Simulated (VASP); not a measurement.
# LiGeN (R3m) in VASP: further runs

The runs below take LiGeN through equation of state, with PBE.

Everything below comes from runs of VASP 6.6.1. Logs are shortened: lines on timing, memory, paths and dates and some standing lists are left out, and cuts for length are marked.

**1. The crystal as given**

The structure is trigonal, space group R3m (No. 160). Conventional cell: a = 3.008 Å, b = 3.008 Å, c = 14.467 Å, α = 90.00°, β = 90.00°, γ = 120.00°. Around Li (site symmetry 3m) lie 3 N at 2.17 Å. Around Ge (site symmetry 3m) lie 3 N at 2.01 Å. N (site symmetry 3m) is surrounded by 3 Ge at 2.01 Å and 3 Li at 2.17 Å.

The cell was built by a generator and needn't be a form met in nature.

**2. Equation of state, PBE, 12.59 Å³/atom**

File INCAR:

```
PREC = Accurate
ENCUT = 520
EDIFF = 1E-6
ISMEAR = 0
SIGMA = 0.03
LREAL = F
LASPH = T
NELM = 100
ALGO = Normal
ISIF = 4
LWAVE = F
LCHARG = F
GGA = PE
IBRION = 2
NSW = 30
EDIFFG = -0.02
```

File KPOINTS:

```
Automatic mesh
0
Gamma
  10 10 10
```

File POSCAR:

```
LiGeN
1.0
    1.5038830000      0.8682670000      4.8224500000
   -1.5038830000      0.8682670000      4.8224500000
    0.0000000000     -1.7365340000      4.8224500000
Li Ge N
1 1 1
Direct
    0.9968740000      0.9968740000      0.9968740000
    0.4893340000      0.4893340000      0.4893340000
    0.7530020000      0.7530020000      0.7530020000
```

Potentials or basis: VASP PAW PBE potentials, release 64 (Li_sv, Ge_d, N).

Launch:

```bash
> cat potpaw_PBE.64/Li_sv/POTCAR potpaw_PBE.64/Ge_d/POTCAR potpaw_PBE.64/N/POTCAR > POTCAR
> mpirun -np 1 vasp_std > vasp.out
```

OUTCAR:

```text
PREC = Accurate
   ENCUT = 520
   EDIFF = 1E-6
   ISMEAR = 0
   LREAL = F
   LASPH = T
   NELM = 100
   ISIF = 4
   GGA = PE
   IBRION = 2
   NSW = 30
   EDIFFG = -0.02

 ion  position               nearest neighbor table
   1  0.997  0.997  0.997-   3 2.17   3 2.17   3 2.17
   2  0.489  0.489  0.489-   3 2.01   3 2.01   3 2.01
   3  0.753  0.753  0.753-   2 2.01   2 2.01   2 2.01   1 2.17   1 2.17   1 2.17

  LATTYP: Found a trigonal (rhomboedric) cell.
 ALAT       =     5.1255805197
 COS(alpha) =     0.8278242534

  Lattice vectors:

 A1 = (   1.5038830000,   0.8682670000,   4.8224500000)
 A2 = (  -1.5038830000,   0.8682670000,   4.8224500000)
 A3 = (   0.0000000000,  -1.7365340000,   4.8224500000)

Analysis of symmetry for initial positions (statically):
=====================================================================
 Subroutine PRICEL returns:
 Original cell was already a primitive cell.

 Routine SETGRP: Setting up the symmetry group for a
 trigonal (rhombohedral) supercell.

 Subroutine GETGRP returns: Found  6 space group operations
 (whereof  6 operations were pure point group operations)
 out of a pool of 12 trial point group operations.

The static configuration has the point symmetry C_3v.

Analysis of symmetry for dynamics (positions and initial velocities):
=====================================================================
 Subroutine PRICEL returns:
 Original cell was already a primitive cell.

 Routine SETGRP: Setting up the symmetry group for a
 trigonal (rhombohedral) supercell.

 Subroutine GETGRP returns: Found  6 space group operations
 (whereof  6 operations were pure point group operations)
 out of a pool of 12 trial point group operations.

The dynamic configuration has the point symmetry C_3v.

 Subroutine INISYM returns: Found  6 space group operations
 (whereof  6 operations are pure point group operations),
 and found     1 'primitive' translations

----------------------------------------------------------------------------------------

                                     Primitive cell

  volume of cell :      37.7821

  direct lattice vectors                    reciprocal lattice vectors
     1.503883000  0.868267000  4.822450000     0.332472672  0.191953243  0.069121159
    -1.503883000  0.868267000  4.822450000    -0.332472672  0.191953243  0.069121159
     0.000000000 -1.736534000  4.822450000     0.000000000 -0.383906487  0.069121159

  length of vectors
     5.125580520  5.125580520  5.125580390     0.390079300  0.390079300  0.390079383

  position of ions in fractional coordinates (direct lattice)
     0.996874000  0.996874000  0.996874000
     0.489334000  0.489334000  0.489334000
     0.753002000  0.753002000  0.753002000

  ion indices of the primitive-cell ions
   primitive index   ion index
                 1           1
                 2           2
                 3           3

----------------------------------------------------------------------------------------

 KPOINTS: Automatic mesh

Automatic generation of k-mesh.
 Grid dimensions read from file:
 generate k-points for:   10   10   10

 Generating k-lattice:

  Cartesian coordinates                     Fractional coordinates (reciprocal lattice)
     0.033247267  0.019195324  0.006912116     0.100000000 -0.000000000 -0.000000000
    -0.033247267  0.019195324  0.006912116    -0.000000000  0.100000000 -0.000000000
     0.000000000 -0.038390649  0.006912116    -0.000000000 -0.000000000  0.100000000

  Length of vectors
     0.039007930  0.039007930  0.039007938

  Shift w.r.t. Gamma in fractional coordinates (k-lattice)
     0.000000000  0.000000000  0.000000000

 Subroutine IBZKPT returns following result:
 ===========================================

 Found    116 irreducible k-points:

 Following reciprocal coordinates:
            Coordinates               Weight
  0.000000  0.000000  0.000000      1.000000
  0.100000 -0.000000 -0.000000      6.000000
  0.200000 -0.000000 -0.000000      6.000000
  0.300000  0.000000  0.000000      6.000000
  0.400000  0.000000 -0.000000      6.000000
  0.500000  0.000000 -0.000000      3.000000
[... 16 lines left out ...]
  0.300000  0.300000  0.000000      6.000000
  0.400000  0.300000  0.000000     12.000000
 [... further k-points ...]
   k-points           NKPTS =    116   k-points in BZ     NKDIM =    116   number of bands    NBANDS=     15
   number of dos      NEDOS =    301   number of ions     NIONS =      3
   total plane-waves  NPLWV =  64000
   dimension x,y,z NGX =    40 NGY =   40 NGZ =   40
   dimension x,y,z NGXF=    80 NGYF=   80 NGZF=   80
   ions per type =               1   1   1
   NGX,Y,Z   is equivalent  to a cutoff of  12.97, 12.97, 12.97 a.u.
   NGXF,Y,Z  is equivalent  to a cutoff of  25.95, 25.95, 25.95 a.u.
 SYSTEM =  unknown system
   PREC   = accura    normal or accurate (medium, high low for compatibility)
   ISTART =      0    job   : 0-new  1-cont  2-samecut
[... 74 lines left out ...]
      8      -2.5213      2.00000
      9       2.0542      2.00000
     10       3.4394      2.00000
     11       3.4394      2.00000
     12       7.9752      0.00000
     13      11.6217      0.00000
     14      12.7999      0.00000
     15      12.7999      0.00000

 k-point     2 :       0.1000   -0.0000   -0.0000
  band No.  band energies     occupation
      1     -40.8471      2.00000
      2     -19.5000      2.00000
      3     -19.4857      2.00000
      4     -19.3815      2.00000
      5     -19.3587      2.00000
      6     -19.3539      2.00000
      7     -11.7931      2.00000
      8      -2.4019      2.00000
      9       2.1279      2.00000
     10       2.6651      2.00000
     11       3.2587      2.00000
     12       8.5767      0.00000
     13      11.4899      0.00000
     14      11.9616      0.00000
     15      12.8639      0.00000

 k-point     3 :       0.2000   -0.0000   -0.0000
  band No.  band energies     occupation
      1     -40.8430      2.00000
      2     -19.5149      2.00000
      3     -19.4619      2.00000
      4     -19.3815      2.00000
      5     -19.3579      2.00000
      6     -19.3573      2.00000
      7     -11.3222      2.00000
      8      -2.1500      2.00000
      9       1.0162      2.00000
     10       2.5893      2.00000
     11       2.8264      2.00000
     12       9.1410      0.00000
     13      10.0020      0.00000
     14      11.9896      0.00000
     15      12.8021      0.00000

 k-point     4 :       0.3000    0.0000    0.0000
  band No.  band energies     occupation
      1     -40.8380      2.00000
      2     -19.5352      2.00000
      3     -19.4328      2.00000
      4     -19.4004      2.00000
      5     -19.3611      2.00000
      6     -19.3364      2.00000
      7     -10.6094      2.00000
      8      -2.3765      2.00000
      9       0.1059      2.00000
     10       2.3543      2.00000
     11       3.0630      2.00000
     12       7.9878      0.00000
     13       9.3379      0.00000
     14      12.0358      0.00000
     15      12.4489      0.00000
[... 307 lines left out ...]
 k-point    22 :      -0.2000    0.2000    0.0000
  band No.  band energies     occupation
      1     -40.8357      2.00000
      2     -19.5267      2.00000
      3     -19.4395      2.00000
      4     -19.4011      2.00000
      5     -19.3691      2.00000
      6     -19.3265      2.00000
      7     -10.2263      2.00000
      8      -2.4947      2.00000
      9       0.4365      2.00000
     10       1.0198      2.00000
     11       3.1452      2.00000
     12       7.8360      0.00000
     13       9.7641      0.00000
     14      11.6266      0.00000
     15      11.9588      0.00000

 k-point    23 :       0.3000    0.3000    0.0000
  band No.  band energies     occupation
      1     -40.8380      2.00000
      2     -19.5353      2.00000
      3     -19.4328      2.00000
      4     -19.4002      2.00000
      5     -19.3610      2.00000
      6     -19.3363      2.00000
      7     -10.6023      2.00000
      8      -2.3988      2.00000
      9      -0.0868      2.00000
     10       2.3276      2.00000
     11       3.4181      2.00000
     12       7.5759      0.00000
     13      10.0499      0.00000
     14      11.6366      0.00000
     15      12.8146      0.00000

 k-point    24 :       0.4000    0.3000    0.0000
  band No.  band energies     occupation
      1     -40.8352      2.00000
      2     -19.5389      2.00000
      3     -19.4265      2.00000
      4     -19.4064      2.00000
      5     -19.3657      2.00000
      6     -19.3241      2.00000
      7     -10.1105      2.00000
      8      -2.8348      2.00000
      9      -0.0037      2.00000
     10       1.5588      2.00000
     11       3.6918      2.00000
     12       7.1595      0.00000
     13      10.2816      0.00000
     14      11.4026      0.00000
     15      12.2235      0.00000

 [... further k-points ...]

------------------------ aborting loop because EDIFF is reached ----------------------------------------

  FORCE on cell =-STRESS in cart. coord.  units (eV):
  Direction    XX          YY          ZZ          XY          YZ          ZX
  --------------------------------------------------------------------------------------
  -------------------------------------------------------------------------------------
  Total        0.0031973      0.0031973     -0.0008472      0.0000000      0.0000000      0.0000000
  in kB        0.1355838      0.1355837     -0.0359279      0.0000000      0.0000000      0.0000000
  external PRESSURE =       0.0784132 kB  Pullay stress =       0.0000000 kB

 VOLUME and BASIS-vectors are now :
 -----------------------------------------------------------------------------
  energy-cutoff  :      520.00
  volume of cell :       37.78
      direct lattice vectors                 reciprocal lattice vectors
     1.503883000  0.868267000  4.822450000     0.332472672  0.191953243  0.069121159
    -1.503883000  0.868267000  4.822450000    -0.332472672  0.191953243  0.069121159
     0.000000000 -1.736534000  4.822450000     0.000000000 -0.383906487  0.069121159

 POSITION                                       TOTAL-FORCE (eV/Angst)
 -----------------------------------------------------------------------------------
      0.00000      0.00000     14.42213         0.000000      0.000000      0.004184
      0.00000      0.00000      7.07937         0.000000     -0.000000     -0.002825
      0.00000      0.00000     10.89394         0.000000      0.000000     -0.001359
 -----------------------------------------------------------------------------------
    total drift:                                0.000000      0.000003      0.000117

  FREE ENERGIE OF THE ION-ELECTRON SYSTEM (eV)
  ---------------------------------------------------
  free  energy   TOTEN  =       -15.6156979459 eV

  energy  without entropy=      -15.6156979459  energy(sigma->0) =      -15.61569795

 reached required accuracy - stopping structural energy minimisation
```

Wall time 70 s (1 thread of Intel Xeon Platinum 8488C (Sapphire Rapids), shared host); peak memory 0.27 GiB.

These settings aren't checked as converged: the numbers below hold their error.

Results:

```
Free energy            : -15.6157 eV
Largest force          : 0.004 eV/Å
Band gap on the k mesh : 1.56 eV, indirect (least direct gap 2.39 eV)
```

Caveat: the cutoff is under 1.25 times the usual one of these potentials, so pressure, stress and relaxed cells hold a basis-set (Pulay) error.

**3. Equation of state, PBE, 12.22 Å³/atom (volume scaled by 0.97)**

INCAR is that of step 2.

KPOINTS is that of step 2.

File POSCAR:

```
LiGeN
1.0
    1.4886912240      0.8594960266      4.7737350532
   -1.4886912240      0.8594960266      4.7737350532
    0.0000000000     -1.7189920532      4.7737350532
Li Ge N
1 1 1
Direct
    0.9968740000      0.9968740000      0.9968740000
    0.4893340000      0.4893340000      0.4893340000
    0.7530020000      0.7530020000      0.7530020000
```

Potentials or basis: VASP PAW PBE potentials, release 64 (Li_sv, Ge_d, N).

Launch:

```bash
> cat potpaw_PBE.64/Li_sv/POTCAR potpaw_PBE.64/Ge_d/POTCAR potpaw_PBE.64/N/POTCAR > POTCAR
> mpirun -np 1 vasp_std > vasp.out
```

Wall time 5.6 min (1 thread of Intel Xeon Platinum 8488C (Sapphire Rapids), shared host); peak memory 0.28 GiB.

The run converged, but some of its settings lie outside the range that counts as converged, so its numbers aren't taken as properties of the crystal.

Results:

```yaml
Free_energy: -15.6075 eV
Largest_force: 0.019 eV/Å
Band_gap_on_the_k_mesh: 1.55 eV, indirect (least direct gap 2.40 eV)
```

Caveat: the cutoff is under 1.25 times the usual one of these potentials, so pressure, stress and relaxed cells hold a basis-set (Pulay) error.

**4. Equation of state, PBE, 12.97 Å³/atom (volume scaled by 1.03)**

INCAR is that of step 3.

KPOINTS is that of step 3.

File POSCAR:

```
LiGeN
1.0
    1.5187738991      0.8768642621      4.8702001351
   -1.5187738991      0.8768642621      4.8702001351
    0.0000000000     -1.7537285242      4.8702001351
Li Ge N
1 1 1
Direct
    0.9968740000      0.9968740000      0.9968740000
    0.4893340000      0.4893340000      0.4893340000
    0.7530020000      0.7530020000      0.7530020000
```

Launch:

```bash
> cat potpaw_PBE.64/Li_sv/POTCAR potpaw_PBE.64/Ge_d/POTCAR potpaw_PBE.64/N/POTCAR > POTCAR
> mpirun -np 1 vasp_std > vasp.out
```

It took 5.4 min on 1 thread of Intel Xeon Platinum 8488C (Sapphire Rapids), shared host; peak memory 0.28 GiB.

These settings aren't checked as converged: the numbers below hold their error.

Results:

* Free energy: -15.6106 eV
* Largest force: 0.006 eV/Å
* Band gap on the k mesh: 1.58 eV, indirect (least direct gap 2.38 eV)

Caveat: the cutoff is under 1.25 times the usual one of these potentials, so pressure, stress and relaxed cells hold a basis-set (Pulay) error.

**5. Equation of state, PBE, 11.84 Å³/atom (volume scaled by 0.94)**

INCAR is that of step 4.

KPOINTS is that of step 4.

File POSCAR:

```
LiGeN
1.0
    1.4731828959      0.8505422919      4.7240050300
   -1.4731828959      0.8505422919      4.7240050300
    0.0000000000     -1.7010845837      4.7240050300
Li Ge N
1 1 1
Direct
    0.9968740000      0.9968740000      0.9968740000
    0.4893340000      0.4893340000      0.4893340000
    0.7530020000      0.7530020000      0.7530020000
```

Launch:

```bash
> cat potpaw_PBE.64/Li_sv/POTCAR potpaw_PBE.64/Ge_d/POTCAR potpaw_PBE.64/N/POTCAR > POTCAR
> mpirun -np 1 vasp_std > vasp.out
```

It took 9 min on 1 thread of Intel Xeon Platinum 8488C (Sapphire Rapids), shared host; peak memory 0.28 GiB.

These settings aren't checked as converged: the numbers below hold their error.

What came out:

```
Free energy            : -15.5832 eV
Band gap on the k mesh : 1.55 eV, indirect (least direct gap 2.41 eV)
```

Caveat: the cutoff is under 1.25 times the usual one of these potentials, so pressure, stress and relaxed cells hold a basis-set (Pulay) error.

**6. Equation of state, PBE, 13.35 Å³/atom (volume scaled by 1.06)**

INCAR is that of step 5.

KPOINTS is that of step 5.

File POSCAR:

```
LiGeN
1.0
    1.5333783902      0.8852961665      4.9170318555
   -1.5333783902      0.8852961665      4.9170318555
    0.0000000000     -1.7705923330      4.9170318555
Li Ge N
1 1 1
Direct
    0.9968740000      0.9968740000      0.9968740000
    0.4893340000      0.4893340000      0.4893340000
    0.7530020000      0.7530020000      0.7530020000
```

Potentials or basis: VASP PAW PBE potentials, release 64 (Li_sv, Ge_d, N).

Launch:

```bash
> cat potpaw_PBE.64/Li_sv/POTCAR potpaw_PBE.64/Ge_d/POTCAR potpaw_PBE.64/N/POTCAR > POTCAR
> mpirun -np 1 vasp_std > vasp.out
```

It took 6.9 min on 1 thread of Intel Xeon Platinum 8488C (Sapphire Rapids), shared host; peak memory 0.29 GiB.

These settings aren't checked as converged: the numbers below hold their error.

What came out:

```yaml
Free_energy: -15.5950 eV
Band_gap_on_the_k_mesh: 1.59 eV, indirect (least direct gap 2.38 eV)
```

Caveat: the cutoff is under 1.25 times the usual one of these potentials, so pressure, stress and relaxed cells hold a basis-set (Pulay) error.

**7. Equation of state, PBE, 11.46 Å³/atom (volume scaled by 0.91)**

INCAR is that of step 6.

KPOINTS is that of step 6.

File POSCAR:

```
LiGeN
1.0
    1.4573409919      0.8413959670      4.6732053399
   -1.4573409919      0.8413959670      4.6732053399
    0.0000000000     -1.6827919339      4.6732053399
Li Ge N
1 1 1
Direct
    0.9968740000      0.9968740000      0.9968740000
    0.4893340000      0.4893340000      0.4893340000
    0.7530020000      0.7530020000      0.7530020000
```

Launch:

```bash
> cat potpaw_PBE.64/Li_sv/POTCAR potpaw_PBE.64/Ge_d/POTCAR potpaw_PBE.64/N/POTCAR > POTCAR
> mpirun -np 1 vasp_std > vasp.out
```

It took 5.4 min on 1 thread of Intel Xeon Platinum 8488C (Sapphire Rapids), shared host; peak memory 0.28 GiB.

These settings aren't checked as converged: the numbers below hold their error.

What came out:

| Property | Result |
| --- | --- |
| Free energy | -15.5395 eV |
| Band gap on the k mesh | 1.53 eV, indirect (least direct gap 2.43 eV) |

Caveat: the cutoff is under 1.25 times the usual one of these potentials, so pressure, stress and relaxed cells hold a basis-set (Pulay) error.

**8. Equation of state, PBE, 13.73 Å³/atom (volume scaled by 1.09)**

INCAR is that of step 7.

KPOINTS is that of step 7.

File POSCAR:

```
LiGeN
1.0
    1.5477098601      0.8935704420      4.9629880879
   -1.5477098601      0.8935704420      4.9629880879
    0.0000000000     -1.7871408840      4.9629880879
Li Ge N
1 1 1
Direct
    0.9968740000      0.9968740000      0.9968740000
    0.4893340000      0.4893340000      0.4893340000
    0.7530020000      0.7530020000      0.7530020000
```

Launch:

```bash
> cat potpaw_PBE.64/Li_sv/POTCAR potpaw_PBE.64/Ge_d/POTCAR potpaw_PBE.64/N/POTCAR > POTCAR
> mpirun -np 1 vasp_std > vasp.out
```

It took 7.3 min on 1 thread of Intel Xeon Platinum 8488C (Sapphire Rapids), shared host; peak memory 0.29 GiB.

These settings aren't checked as converged: the numbers below hold their error.

Results:

* Free energy: -15.5712 eV
* Band gap on the k mesh: 1.61 eV, indirect (least direct gap 2.25 eV)

Caveat: the cutoff is under 1.25 times the usual one of these potentials, so pressure, stress and relaxed cells hold a basis-set (Pulay) error.
